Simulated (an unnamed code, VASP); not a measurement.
# BAs: VASP beside the unnamed code, part 2 of 3

Aim: how closely do two programs agree when they are given the same cell, functional and k mesh? The cell is taken from a series of runs on this material, whose earlier steps may have relaxed, scaled, displaced or heated it; both programs get it as it stands.

VASP 6.6.1 and the unnamed code.

So far: The starting structure; the unnamed code: zone-centre phonons, PBE, pair 1.

## 3. VASP: zone-centre phonons, PBE, pair 1

Level of this step: PBE; plane waves and PAW (B, As) (VASP).

The same cell, functional and mesh now go to VASP, with its own data sets.

Lines of VASP's logs that name or quote its potential files are left out.

The input, INCAR:

```
SYSTEM = BAs
PREC = Accurate
ENCUT = 500
EDIFF = 1E-08
NELM = 120
ISMEAR = 0
SIGMA = 0.01
LREAL = .FALSE.
ALGO = Normal
GGA = PE
NBANDS = 10
LORBIT = 11
LWAVE = .FALSE.
LCHARG = .FALSE.
ISIF = 2
IBRION = 8
LASPH = .TRUE.
GGA_COMPAT = .FALSE.
EFERMI = MIDGAP
NELMDL = -8
KPAR = 2
```

The input, POSCAR:

```
BAs
1.0
    3.3844683208      0.0000000000      0.0000000000
   -1.6922341604      2.8724148333      0.0000000000
    0.0000000000      0.0000000000     23.8000000000
B As
1 1
Direct
    0.3323876468      0.6647752936      0.4201680672
    0.6676123532      0.3352247064      0.4201680672
```

The input, KPOINTS:

```
Automatic mesh
0
Gamma
9 9 1
0 0 0
```

PAW data sets: B and As (PBE family, release 64).

Run with:

```sh
$ mpirun -np 2 vasp_std
```

Numbers of over 12 decimals in the logs are rounded to 6 here.

The program printed:

```text
[banner, memory and clock lines left out]
running    2 mpi-ranks, on    1 nodes
 distrk:  each k-point on    1 cores,    2 groups
 distr:  one band on    1 cores,    1 groups

 POSCAR found type information on POSCAR B As
 POSCAR found :  2 types and       2 ions
 LDA part: xc-table for (Slater+PW92), standard interpolation
 POSCAR, INCAR and KPOINTS ok, starting setup
 FFT: planning ... GRIDC
 FFT: planning ... GRID_SOFT
 FFT: planning ... GRID
 WAVECAR not read
 entering main loop
       N       E                     dE             d eps       ncg     rms          rms(c)
DAV:   1     0.519896137161E+02    0.51990E+02   -0.23922E+03   500   0.504E+02
DAV:   2    -0.619733651505E+01   -0.58187E+02   -0.50882E+02   726   0.854E+01
DAV:   3    -0.113446017343E+02   -0.51473E+01   -0.51163E+01   726   0.376E+01
DAV:   4    -0.113922141960E+02   -0.47612E-01   -0.47599E-01   836   0.409E+00
DAV:   5    -0.113924585296E+02   -0.24433E-03   -0.24427E-03   702   0.204E-01
DAV:   6    -0.113924634469E+02   -0.49173E-05   -0.49171E-05   764   0.192E-02
DAV:   7    -0.113924634561E+02   -0.92605E-08   -0.92226E-08   762   0.106E-03
DAV:   8    -0.113924634563E+02   -0.11505E-09   -0.10377E-09   820   0.832E-05    0.516E+00
DAV:   9    -0.107277042842E+02    0.66476E+00   -0.30852E+00   632   0.637E+00    0.248E+00
DAV:  10    -0.106501765381E+02    0.77528E-01   -0.18208E-01   710   0.214E+00    0.114E+00
DAV:  11    -0.106232384337E+02    0.26938E-01   -0.63857E-02   692   0.119E+00    0.204E-01
DAV:  12    -0.106221988413E+02    0.10396E-02   -0.16325E-03   800   0.203E-01    0.135E-01
DAV:  13    -0.106204679384E+02    0.17309E-02   -0.11403E-03   696   0.169E-01    0.604E-02
DAV:  14    -0.106204381321E+02    0.29806E-04   -0.66062E-05   654   0.377E-02    0.497E-02
[...]
DAV:  20    -0.106217129737E+02   -0.36777E-04   -0.40141E-06   662   0.777E-03    0.141E-03
DAV:  21    -0.106217264240E+02   -0.13450E-04   -0.45339E-07   674   0.251E-03    0.260E-03
DAV:  22    -0.106217330993E+02   -0.66754E-05   -0.26646E-07   644   0.165E-03    0.534E-04
DAV:  23    -0.106217344424E+02   -0.13431E-05   -0.26504E-08   640   0.588E-04    0.303E-04
DAV:  24    -0.106217348345E+02   -0.39210E-06   -0.41453E-09   616   0.241E-04    0.180E-05
DAV:  25    -0.106217349085E+02   -0.74011E-07   -0.51597E-10   608   0.800E-05    0.279E-05
DAV:  26    -0.106217349234E+02   -0.14856E-07   -0.18228E-11   582   0.347E-05    0.143E-05
DAV:  27    -0.106217349268E+02   -0.34224E-08    0.48875E-11   558   0.179E-05
   1 F= -.10621735E+02 E0= -.10621735E+02  d E =0.000000E+00
 Linear response reoptimize wavefunctions to high precision
DAV:   1    -0.106217349267E+02    0.63665E-10    0.71822E-11   632   0.628E-06
 Linear response DOF=           6
 Linear response progress:
  Degree of freedom:   1/  6
       N       E                     dE             d eps       ncg     rms          rms(c)
RMM:   1    -0.459213871514E-01   -0.45921E-01    0.13505E-02  1731   0.116E+00
RMM:   2    -0.432965951746E-01    0.26248E-02   -0.16878E-03  1425   0.251E-01    0.119E-01
RMM:   3    -0.432848674577E-01    0.11728E-04   -0.33817E-04  1314   0.971E-02    0.629E-02
RMM:   4    -0.436104447655E-01   -0.32558E-03   -0.31950E-04  1307   0.909E-02    0.823E-03
RMM:   5    -0.435674290532E-01    0.43016E-04   -0.54260E-06  1419   0.150E-02    0.128E-03
RMM:   6    -0.435670527654E-01    0.37629E-06   -0.14538E-07  1448   0.235E-03    0.430E-04
RMM:   7    -0.435654131174E-01    0.16396E-05   -0.51528E-10  1529   0.637E-04    0.107E-04
RMM:   8    -0.435662623485E-01   -0.84923E-06    0.84907E-10  1584   0.236E-04    0.223E-05
RMM:   9    -0.435661976460E-01    0.64703E-07   -0.14697E-09  1605   0.901E-05    0.391E-06
RMM:  10    -0.435662327151E-01   -0.35069E-07    0.12728E-09  1691   0.479E-05    0.272E-06
RMM:  11    -0.435662169723E-01    0.15743E-07    0.51494E-09  1613   0.438E-05    0.663E-07
RMM:  12    -0.435662223484E-01   -0.53760E-08    0.52422E-08  1704   0.408E-05    0.141E-07
 first order change of Fermi-energy   0.51783E-04
 force on displaced ion       1 direction 1 : -24.526   0.038   0.000
 Linear response progress:
  Degree of freedom:   2/  6
       N       E                     dE             d eps       ncg     rms          rms(c)
RMM:   1    -0.451631953442E-01   -0.45163E-01    0.20224E-02  1041   0.116E+00
RMM:   2    -0.434586891375E-01    0.17045E-02   -0.17552E-03   882   0.252E-01    0.118E-01
RMM:   3    -0.434585568356E-01    0.13230E-06   -0.31091E-04   786   0.944E-02    0.629E-02
RMM:   4    -0.437903564647E-01   -0.33180E-03   -0.30397E-04   822   0.898E-02    0.822E-03
RMM:   5    -0.437499339711E-01    0.40422E-04   -0.52615E-06   885   0.146E-02    0.139E-03
RMM:   6    -0.437495404791E-01    0.39349E-06   -0.15620E-07   953   0.239E-03    0.425E-04
RMM:   7    -0.437481295349E-01    0.14109E-05   -0.18590E-08   969   0.619E-04    0.111E-04
RMM:   8    -0.437489253102E-01   -0.79578E-06   -0.55842E-09   991   0.238E-04    0.257E-05
RMM:   9    -0.437488236105E-01    0.10170E-06   -0.19694E-09   972   0.998E-05    0.116E-05
RMM:  10    -0.437489366076E-01   -0.11300E-06   -0.24353E-09  1040   0.654E-05    0.904E-06
RMM:  11    -0.437488470886E-01    0.89519E-07   -0.83092E-10  1060   0.695E-05    0.531E-06
RMM:  12    -0.437488893440E-01   -0.42255E-07    0.10455E-08  1088   0.501E-05    0.258E-06
RMM:  13    -0.437488692158E-01    0.20128E-07    0.22036E-08  1084   0.410E-05    0.126E-06
RMM:  14    -0.437488671172E-01    0.20986E-08   -0.54668E-10  1072   0.403E-05    0.744E-07
 first order change of Fermi-energy   0.33662E-01
 force on displaced ion       1 direction 2 :  -0.000 -25.134   0.000
 Linear response progress:
  Degree of freedom:   3/  6
       N       E                     dE             d eps       ncg     rms          rms(c)
RMM:   1    -0.472589559119E-01   -0.47259E-01    0.16328E-02   922   0.103E+00
RMM:   2    -0.474868736372E-01   -0.22792E-03   -0.68937E-04   861   0.140E-01    0.121E-01
RMM:   3    -0.474118054626E-01    0.75068E-04   -0.31365E-04   949   0.851E-02    0.621E-02
RMM:   4    -0.475992212110E-01   -0.18742E-03   -0.17968E-04   946   0.656E-02    0.121E-02
RMM:   5    -0.475231683732E-01    0.76053E-04   -0.13331E-05   943   0.183E-02    0.239E-03
RMM:   6    -0.475094506574E-01    0.13718E-04   -0.47509E-07   940   0.363E-03    0.608E-04
RMM:   7    -0.475018253395E-01    0.76253E-05   -0.44134E-08   925   0.113E-03    0.131E-04
RMM:   8    -0.475024001090E-01   -0.57477E-06   -0.90661E-09  1025   0.438E-04    0.504E-05
RMM:   9    -0.475021108676E-01    0.28924E-06   -0.27427E-09  1014   0.139E-04    0.377E-05
RMM:  10    -0.475024533247E-01   -0.34246E-06   -0.86929E-09  1066   0.226E-04    0.179E-05
RMM:  11    -0.475024680365E-01   -0.14712E-07   -0.19775E-09  1079   0.757E-05    0.689E-06
RMM:  12    -0.475024852340E-01   -0.17198E-07   -0.16796E-09  1024   0.509E-05    0.367E-06
RMM:  13    -0.475024455530E-01    0.39681E-07   -0.16688E-09  1044   0.472E-05    0.185E-06
RMM:  14    -0.475024463131E-01   -0.76008E-09   -0.17188E-09  1039   0.413E-05    0.125E-06
 first order change of Fermi-energy  -0.83155E-04
 force on displaced ion       1 direction 3 :   0.000   0.000  -1.006
 Linear response progress:
  Degree of freedom:   4/  6
       N       E                     dE             d eps       ncg     rms          rms(c)
RMM:   1    -0.410405727045E-01   -0.41041E-01    0.45050E-02  1763   0.122E+00
RMM:   2    -0.394861134243E-01    0.15545E-02   -0.17071E-03  1461   0.266E-01    0.121E-01
RMM:   3    -0.395206280756E-01   -0.34515E-04   -0.93330E-05  1317   0.566E-02    0.703E-02
RMM:   4    -0.397786313421E-01   -0.25800E-03   -0.71773E-05  1434   0.498E-02    0.533E-03
RMM:   5    -0.397531669316E-01    0.25464E-04   -0.18746E-06  1434   0.856E-03    0.198E-03
RMM:   6    -0.397474076115E-01    0.57593E-05    0.97465E-08  1499   0.237E-03    0.720E-04
RMM:   7    -0.397509321841E-01   -0.35246E-05   -0.92989E-08  1483   0.874E-04    0.180E-04
RMM:   8    -0.397505768038E-01    0.35538E-06   -0.17142E-08  1549   0.254E-04    0.290E-05
RMM:   9    -0.397505667959E-01    0.10008E-07    0.10457E-10  1633   0.642E-05    0.751E-06
RMM:  10    -0.397506336492E-01   -0.66853E-07   -0.98195E-10  1641   0.409E-05    0.228E-06
RMM:  11    -0.397506414891E-01   -0.78400E-08    0.27972E-09  1702   0.328E-05    0.522E-07
 first order change of Fermi-energy  -0.84312E-04
 force on displaced ion       2 direction 1 : -24.528   0.047   0.000
 Linear response progress:
  Degree of freedom:   5/  6
       N       E                     dE             d eps       ncg     rms          rms(c)
RMM:   1    -0.391219238327E-01   -0.39122E-01    0.56792E-02  1074   0.120E+00
RMM:   2    -0.390774816609E-01    0.44442E-04   -0.16393E-03   880   0.262E-01    0.120E-01
RMM:   3    -0.391103291450E-01   -0.32847E-04   -0.85412E-05   802   0.554E-02    0.694E-02
RMM:   4    -0.393539208218E-01   -0.24359E-03   -0.61781E-05   897   0.481E-02    0.548E-03
RMM:   5    -0.393392838648E-01    0.14637E-04   -0.21906E-06   910   0.821E-03    0.231E-03
RMM:   6    -0.393322991893E-01    0.69847E-05   -0.22832E-07   977   0.240E-03    0.744E-04
RMM:   7    -0.393329902842E-01   -0.69109E-06   -0.10817E-08   989   0.686E-04    0.212E-04
RMM:   8    -0.393336181654E-01   -0.62788E-06    0.50997E-09   960   0.325E-04    0.289E-05
RMM:   9    -0.393336318642E-01   -0.13699E-07    0.93376E-10  1020   0.751E-05    0.178E-05
RMM:  10    -0.393336033597E-01    0.28504E-07   -0.37758E-10  1026   0.699E-05    0.105E-05
RMM:  11    -0.393337278412E-01   -0.12448E-06    0.12818E-09  1060   0.562E-05    0.115E-05
RMM:  12    -0.393336928930E-01    0.34948E-07    0.11236E-08  1085   0.530E-05    0.323E-06
RMM:  13    -0.393336747659E-01    0.18127E-07    0.18496E-08  1094   0.351E-05    0.184E-06
RMM:  14    -0.393336631645E-01    0.11601E-07   -0.12145E-08  1080   0.338E-05    0.823E-07
RMM:  15    -0.393336657538E-01   -0.25893E-08   -0.88651E-09  1074   0.321E-05    0.555E-07
 first order change of Fermi-energy  -0.33766E-01
 force on displaced ion       2 direction 2 :  -0.000 -25.147   0.000
 Linear response progress:
  Degree of freedom:   6/  6
       N       E                     dE             d eps       ncg     rms          rms(c)
RMM:   1    -0.724563124945E-01   -0.72456E-01    0.67204E-02   940   0.113E+00
RMM:   2    -0.730684359150E-01   -0.61212E-03   -0.10519E-03   852   0.184E-01    0.473E-02
RMM:   3    -0.731594264178E-01   -0.90991E-04   -0.83122E-05   942   0.442E-02    0.290E-02
RMM:   4    -0.732431488393E-01   -0.83722E-04   -0.20509E-05   961   0.256E-02    0.481E-03
RMM:   5    -0.732336490622E-01    0.94998E-05   -0.23995E-06   969   0.706E-03    0.139E-03
RMM:   6    -0.732363762895E-01   -0.27272E-05   -0.22667E-07   959   0.229E-03    0.635E-04
RMM:   7    -0.732446008215E-01   -0.82245E-05   -0.16346E-07   964   0.181E-03    0.285E-04
RMM:   8    -0.732470155723E-01   -0.24148E-05   -0.52159E-08  1008   0.658E-04    0.139E-04
RMM:   9    -0.732485010670E-01   -0.14855E-05   -0.37474E-08  1059   0.467E-04    0.941E-05
RMM:  10    -0.732494857166E-01   -0.98465E-06   -0.42509E-08  1044   0.483E-04    0.338E-05
RMM:  11    -0.732491081213E-01    0.37760E-06   -0.10364E-08  1090   0.236E-04    0.139E-05
RMM:  12    -0.732491601870E-01   -0.52066E-07   -0.18490E-09  1096   0.100E-04    0.127E-05
RMM:  13    -0.732492844724E-01   -0.12429E-06   -0.30404E-09  1087   0.928E-05    0.460E-06
RMM:  14    -0.732492808873E-01    0.35851E-08   -0.78487E-10  1100   0.465E-05    0.250E-06
 first order change of Fermi-energy   0.33360E-04
 force on displaced ion       2 direction 3 :  -0.000  -0.001  -1.005
 Linear response finished
```

Parts of OUTCAR (step 3):

```text
ion  position               nearest neighbor table
   1  0.332  0.665  0.420-   2 1.93   2 1.94   2 1.94
   2  0.668  0.335  0.420-   1 1.93   1 1.94   1 1.94

  LATTYP: Found a base centered orthorhombic cell.
 ALAT       =     3.3844683208
 B/A-ratio  =     1.6974097915
 C/A-ratio  =     7.0321237323

 Subroutine GETGRP returns: Found  4 space group operations
 (whereof  2 operations were pure point group operations)

The static configuration has the point symmetry C_1h.
 The point group associated with its full space group is C_2v.

 Found     25 irreducible k-points:

   k-points           NKPTS =     25   k-points in BZ     NKDIM =     25   number of bands    NBANDS=     10

   dimension x,y,z NGX =    28 NGY =   24 NGZ =  180
   dimension x,y,z NGXF=    56 NGYF=   48 NGZF=  360

   ENCUT  =  500.0 eV  36.75 Ry    6.06 a.u.   6.17  6.08 43.39*2*pi/ulx,y,z

   NELECT =       8.0000    total number of electrons

 k-points in reciprocal lattice and weights: Automatic mesh
   0.00000000  0.00000000  0.00000000       0.012
   0.11111111  0.00000000  0.00000000       0.049
   0.22222222  0.00000000  0.00000000       0.049
   0.33333333  0.00000000  0.00000000       0.049
   0.44444444  0.00000000  0.00000000       0.049
   0.00000000  0.11111111  0.00000000       0.025
   0.11111111  0.11111111  0.00000000       0.049
   0.22222222  0.11111111  0.00000000       0.049
   0.33333333  0.11111111  0.00000000       0.049
[...]
0.00000000  0.44444444  0.00000000       0.025
   0.11111111  0.44444444  0.00000000       0.025

 average (electrostatic) potential at core
       1 -36.6484       2 -58.1596

  Total        0.6801087      1.8066916     -0.0051074      0.0000000      0.0000000      0.0000000
  in kB        4.7094948     12.5106550     -0.0353668      0.0000000      0.0000000      0.0000000
  external PRESSURE =       5.7282610 kB  Pullay stress =       0.0000000 kB

  energy-cutoff  :      500.00
  volume of cell :      231.37
      direct lattice vectors                 reciprocal lattice vectors
     3.384468321  0.000000000  0.000000000     0.295467384  0.174069565  0.000000000
    -1.692234160  2.872414833  0.000000000     0.000000000  0.348139130  0.000000000
     0.000000000  0.000000000 23.800000000     0.000000000  0.000000000  0.042016807

 POSITION                                       TOTAL-FORCE (eV/Angst)
 -----------------------------------------------------------------------------------
      0.00000      1.90951     10.00000         0.000000     -0.004470      0.000000
      1.69223      0.96290     10.00000         0.000000      0.004470      0.000000
 -----------------------------------------------------------------------------------
    total drift:                               -0.000000     -0.000121     -0.000002

 Eigenvectors and eigenvalues of the dynamical matrix
 ----------------------------------------------------

   1 f  =   25.499455 THz   160.217798 2PiTHz  850.570249 cm-1   105.457223 meV
             X         Y         Z           dx          dy          dz
      0.000000  1.909510 10.000000    -0.000000    0.934794    0.000000
      1.692234  0.962904 10.000000     0.000000   -0.355191    0.000000

   2 f  =   25.188590 THz   158.264576 2PiTHz  840.200912 cm-1   104.171590 meV
             X         Y         Z           dx          dy          dz
      0.000000  1.909510 10.000000    -0.934820   -0.000000    0.000000
      1.692234  0.962904 10.000000     0.355122    0.000000    0.000000

   3 f  =    5.100382 THz    32.046646 2PiTHz  170.130436 cm-1    21.093476 meV
             X         Y         Z           dx          dy          dz
      0.000000  1.909510 10.000000     0.000000    0.000000    0.934852
      1.692234  0.962904 10.000000     0.000000    0.000000   -0.355038

   4 f/i=    0.000374 THz     0.002350 2PiTHz    0.012473 cm-1     0.001546 meV
             X         Y         Z           dx          dy          dz
      0.000000  1.909510 10.000000     0.000000    0.000000   -0.355038
      1.692234  0.962904 10.000000     0.000000    0.000000   -0.934852

   5 f/i=    0.000403 THz     0.002535 2PiTHz    0.013458 cm-1     0.001669 meV
             X         Y         Z           dx          dy          dz
      0.000000  1.909510 10.000000    -0.355122   -0.000000    0.000000
      1.692234  0.962904 10.000000    -0.934820   -0.000000    0.000000

   6 f/i=    0.002304 THz     0.014478 2PiTHz    0.076860 cm-1     0.009529 meV
             X         Y         Z           dx          dy          dz
      0.000000  1.909510 10.000000     0.000000   -0.355191    0.000000
      1.692234  0.962904 10.000000     0.000000   -0.934794    0.000000

 ELASTIC MODULI CONTR FROM IONIC RELAXATION (kBar)
 Direction    XX          YY          ZZ          XY          YZ          ZX
 --------------------------------------------------------------------------------
 XX         -44.7999     52.0187     -0.0065      0.0000      0.0000      0.0000
 YY          52.0187    -60.4007      0.0075      0.0000     -0.0000      0.0000
 ZZ          -0.0065      0.0075     -0.0000      0.0000     -0.0000      0.0000
 XY           0.0000      0.0000      0.0000    -43.7407      0.0000      0.0000
 YZ           0.0000     -0.0000     -0.0000      0.0000     -0.0001      0.0000
 ZX           0.0000      0.0000      0.0000      0.0000      0.0000      0.0000
 --------------------------------------------------------------------------------
```

## 4. Side by side

Known differences besides the potentials themselves: fixed occupations in the unnamed code, narrow Gaussian smearing in VASP; the unnamed code cuts the interaction across the vacuum, VASP repeats the sheet without a dipole correction; the data sets hold 18 valence electrons in the unnamed code (on its PAW soft_1 files) and 8 in VASP; the cutoff is 420 eV in the unnamed code and 500 eV in VASP. Total energies have different zeros and are not compared.

Both answers:

```tsv
quantity	unnamed code	VASP	difference
optical mode 1 (cm⁻¹)	176.5	170.1	+3.75 %
optical mode 2 (cm⁻¹)	831.8	840.2	-1.00 %
optical mode 3 (cm⁻¹)	842.2	850.6	-0.98 %
```

Modes are paired by rising frequency, not by their patterns, so a pair may set unlike modes beside each other; they are those without the splitting of longitudinal modes. Where the cell holds vacuum, a pressure given here is an average over it and none of the material.

(Part 2 of 3 ends here.)

[Lines on the potential files, build, host, timing and source positions are cut from VASP's logs without a mark.]

[Logs are printed without paths, hosts, clocks, repeated set-up lines and the standing remarks that a program may print on its own settings, such as how far it seeks lower states.]

[Hosts, paths, dates, database ids (printed as entryN), source tags and the programs' standing remarks are cut or masked in the printed files.]

[VASP runs that did not converge can be left out without a line of their own.]
